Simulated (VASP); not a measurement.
A run of VASP 6.6.1 is set up as follows.

run.py

```python
from ase import Atoms
from ase.calculators.vasp import Vasp
from ase.dft.dos import DOS

atoms = Atoms(
    ['Tl', 'B'],
    cell=[[0.0, 2.91228382, 2.91228382], [2.91228382, 0.0, 2.91228382], [2.91228382, 2.91228382, 0.0]],
    scaled_positions=[[0.740526, 0.763915, 0.748473], [0.029165, -0.028139, -0.011175]],
    pbc=True,
)
calc = Vasp(
    directory='calc',
    xc='pbesol',
    pp='PBE',
    setups='recommended',
    prec='Accurate',
    encut=520,
    ediff=1e-06,
    ismear=-1,
    sigma=0.1,
    lreal=False,
    lasph=True,
    nelm=60,
    algo='Normal',
    isif=2,
    lwave=False,
    lcharg=False,
    ivdw=11,
    lorbit=11,
    kpts=[8, 8, 8],
    gamma=True,
    nbands=15,
)
atoms.calc = calc

print('energy (eV):', atoms.get_potential_energy())
print('free energy (eV):', atoms.get_potential_energy(force_consistent=True))
print('forces (eV/A):')
print(atoms.get_forces())
print('stress (eV/A^3, Voigt):', atoms.get_stress())
print('Fermi level (eV):', calc.get_fermi_level())
dos = DOS(calc, width=0.05, window=(-10, 10), npts=201)
print('E - E_F (eV), DOS (1/eV)')
for e, g in zip(dos.get_energies(), dos.get_dos()):
    print(f'{e:8.3f} {g:10.4f}')
```

Potentials or basis: VASP PAW PBE potentials, release 64 (Tl_d, B).

Run with:

```bash
$ python run.py
```

(1) Predict the dispersion energy per atom.

(2) Estimate the pressure.

Results:

(1) -0.102 eV.

(2) -8.9 GPa.

Caveat: the PAW data sets were made with another functional, which shifts forces and pressure a little; pairwise dispersion overbinds metals, which lowers pressure and volume.

Run time: the VASP run behind this (2 atoms in its input) needed 3.3 min on one MPI rank of Intel Xeon Platinum 8175M (Skylake/Cascade Lake). The host was shared with other jobs, which can slow a run.
